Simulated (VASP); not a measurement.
VASP input:

**INCAR**
```
SYSTEM = HfN
PREC = Accurate
ENCUT = 520
EDIFF = 1E-6
NELM = 60
ALGO = Normal
LREAL = .FALSE.
LASPH = .TRUE.
ISMEAR = 1
SIGMA = 0.1
GGA = PE
LMAXMIX = 6
LWAVE = .FALSE.
LCHARG = .FALSE.
ISIF = 2
```

File KPOINTS:
```
Automatic mesh
0
Gamma
10 10 10
0 0 0
```

**POSCAR**
```
HfN
1
    0.0000000000     2.3052000000     2.3052000000
    2.3052000000     0.0000000000     2.3052000000
    2.3052000000     2.3052000000     0.0000000000
Hf N
1 1
Direct
  0.0000000000   0.0000000000   0.0000000000
  0.5000000000   0.5000000000   0.5000000000
```

POTCAR, in this order: N Hf_pv (PBE.64 set). Program: vasp_std.

The resulting files:

### standard output
```
 POSCAR found type information on POSCAR HfN
 POSCAR found :  2 types and       2 ions
 Reading from existing POTCAR
 Reading from existing POTCAR
 WARNING: type information on POSCAR and POTCAR are incompatible
 POTCAR overwrites the type information in POSCAR
 typ   1 type information:  Hf N
 WARNING: type information on POSCAR and POTCAR are incompatible
 POTCAR overwrites the type information in POSCAR
 typ   2 type information:  N  Hf
 LDA part: xc-table for (Slater+PW92), standard interpolation
 POSCAR, INCAR and KPOINTS ok, starting setup
 WAVECAR not read
 entering main loop
       N       E                     dE             d eps       ncg     rms          rms(c)
DAV:   1     0.312502205305E+02    0.31250E+02   -0.83182E+03  1034   0.129E+03
DAV:   2    -0.225664462356E+02   -0.53817E+02   -0.49950E+02  1312   0.245E+02
DAV:   3    -0.247039006346E+02   -0.21375E+01   -0.20769E+01  1318   0.394E+01
DAV:   4    -0.247314117518E+02   -0.27511E-01   -0.27448E-01  1229   0.397E+00
DAV:   5    -0.247319611376E+02   -0.54939E-03   -0.54930E-03  1359   0.427E-01    0.436E+01
DAV:   6    -0.218211762407E+02    0.29108E+01   -0.16301E+01  1195   0.278E+01    0.375E+01
DAV:   7    -0.217327796190E+02    0.88397E-01   -0.74672E-01  1151   0.779E+00    0.252E+01
DAV:   8    -0.217161415974E+02    0.16638E-01   -0.17039E-01  1169   0.391E+00    0.645E+00
DAV:   9    -0.217043072010E+02    0.11834E-01   -0.59743E-02  1219   0.178E+00    0.146E+00
DAV:  10    -0.217039488530E+02    0.35835E-03   -0.24978E-03  1241   0.457E-01    0.232E-01
DAV:  11    -0.217039654447E+02   -0.16592E-04   -0.13160E-04  1280   0.112E-01    0.407E-02
DAV:  12    -0.217039626066E+02    0.28381E-05   -0.18700E-05  1285   0.363E-02    0.347E-02
DAV:  13    -0.217039620371E+02    0.56955E-06   -0.14043E-06   695   0.113E-02
   1 F= -.21703962E+02 E0= -.21703711E+02  d E =-.751916E-03
```

File OUTCAR:
```
------------------------ aborting loop because EDIFF is reached ----------------------------------------
  FORCE on cell =-STRESS in cart. coord.  units (eV):
  Direction    XX          YY          ZZ          XY          YZ          ZX
  --------------------------------------------------------------------------------------
  Total       -1.8427946     -1.8427946     -1.8427946      0.0000000      0.0000000      0.0000000
  in kB     -120.5123851   -120.5123851   -120.5123851      0.0000000      0.0000000      0.0000000
  external PRESSURE =    -120.5123851 kB  Pullay stress =       0.0000000 kB
  volume of cell :       24.50
      direct lattice vectors                 reciprocal lattice vectors
     0.000000000  2.305200000  2.305200000    -0.216900920  0.216900920  0.216900920
     2.305200000  0.000000000  2.305200000     0.216900920 -0.216900920  0.216900920
     2.305200000  2.305200000  0.000000000     0.216900920  0.216900920 -0.216900920
 POSITION                                       TOTAL-FORCE (eV/Angst)
 -----------------------------------------------------------------------------------
      0.00000      0.00000      0.00000         0.000000     -0.000000      0.000000
      2.30520      2.30520      2.30520        -0.000000      0.000000     -0.000000
 -----------------------------------------------------------------------------------
    total drift:                                0.000000     -0.000000     -0.000000
  FREE ENERGIE OF THE ION-ELECTRON SYSTEM (eV)
  ---------------------------------------------------
  free  energy   TOTEN  =       -21.7039620371 eV

  energy  without entropy=      -21.7032101208  energy(sigma->0) =      -21.70371140
```
(Selected blocks of OUTCAR.)

Read the log: what went wrong, and how is it fixed?

The cause: POTCAR lists the elements in another order than POSCAR. The run ends without an error. Energy and pressure match the sound run, but only because exchanging the two elements in rock salt gives the same crystal. Where the sites of the two elements are not interchangeable, the same mistake computes a different, wrong structure. To mend it, use POTCAR Hf_pv N of the PBE.64 set.

The mended run (PBE GGA, plane waves, VASP's PBE PAW potentials (set 64)) converges, and its OSZICAR ends with
```
   1 F= -.21703962E+02 E0= -.21703711E+02  d E =-.751906E-03
```

The compound is HfN in the rock salt structure. The cell was not relaxed at this level. The electron count is odd and the run is not spin-polarised, which forces a metal.
